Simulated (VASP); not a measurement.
Data:

```
CELL_PARAMETERS angstrom
      1.71798    -2.97563     0.00000
      1.71798     2.97563     0.00000
      0.00000     0.00000     5.56232
ATOMIC_POSITIONS crystal
  Tl 0.33333 0.66667 0.25000
  Tl 0.66667 0.33333 0.75000
```

The numbers are results of PBEsol GGA, VASP's PBE PAW potentials (set 64) (plane waves; VASP), not measurements. Settings: 480 eV cut-off, 18×18×8 Γ-centred mesh, first-order Methfessel-Paxton smearing of 0.10 eV, potentials Tl_d.

Each row applies one change to this cell, which was relaxed at other settings and keeps the small stress of the first row; at a fixed cut-off the stress holds a Pulay part, so it need not integrate to ΔE exactly. Stress is in GPa, positive when the cell is compressed.

```csv
change,ΔE (meV/atom),σxx,σyy,σzz,"largest shear component, with its sign (GPa)",largest force (eV/Å)
none,0.0,0.22,0.22,-0.11,0.00,0.000
isotropic strain of +0.5 %,0.3,-0.30,-0.30,-0.68,0.00,0.000
isotropic strain of -0.5 %,1.2,0.80,0.80,0.50,0.00,0.000
isotropic strain of +1.0 %,2.0,-0.77,-0.77,-1.20,0.00,0.000
isotropic strain of -1.0 %,4.0,1.42,1.42,1.17,0.00,0.000
isotropic strain of +1.5 %,5.0,-1.21,-1.21,-1.68,0.00,0.000
isotropic strain of -1.5 %,8.5,2.10,2.10,1.89,0.00,0.000
isotropic strain of +2.0 %,…,…,…,…,…,…
isotropic strain of -2.0 %,14.8,2.85,2.85,2.67,0.00,0.000
isotropic strain of +2.5 %,14.5,-1.97,-1.97,-2.52,0.00,0.000
isotropic strain of -2.5 %,…,…,…,…,…,…
isotropic strain of +3.0 %,20.9,-2.30,-2.30,-2.88,0.00,0.000
isotropic strain of -3.0 %,33.5,4.55,4.55,4.44,0.00,0.000
```

Problem. Complete the blanks.

Solution. 
- isotropic strain of +2.0 %, ΔE (meV/atom): 9.2
- isotropic strain of +2.0 %, σxx: -1.61
- isotropic strain of +2.0 %, σyy: -1.61
- isotropic strain of +2.0 %, σzz: -2.12
- isotropic strain of +2.0 %, largest shear component, with its sign (GPa): 0.00
- isotropic strain of +2.0 %, largest force (eV/Å): 0.000
- isotropic strain of -2.5 %, ΔE (meV/atom): 23.1
- isotropic strain of -2.5 %, σxx: 3.67
- isotropic strain of -2.5 %, σyy: 3.67
- isotropic strain of -2.5 %, σzz: 3.52
- isotropic strain of -2.5 %, largest shear component, with its sign (GPa): 0.00
- isotropic strain of -2.5 %, largest force (eV/Å): 0.000

Failed runs are left out, and for metals the shear rows, which the mesh's noise covers.

The compound is Tl in the hcp structure.
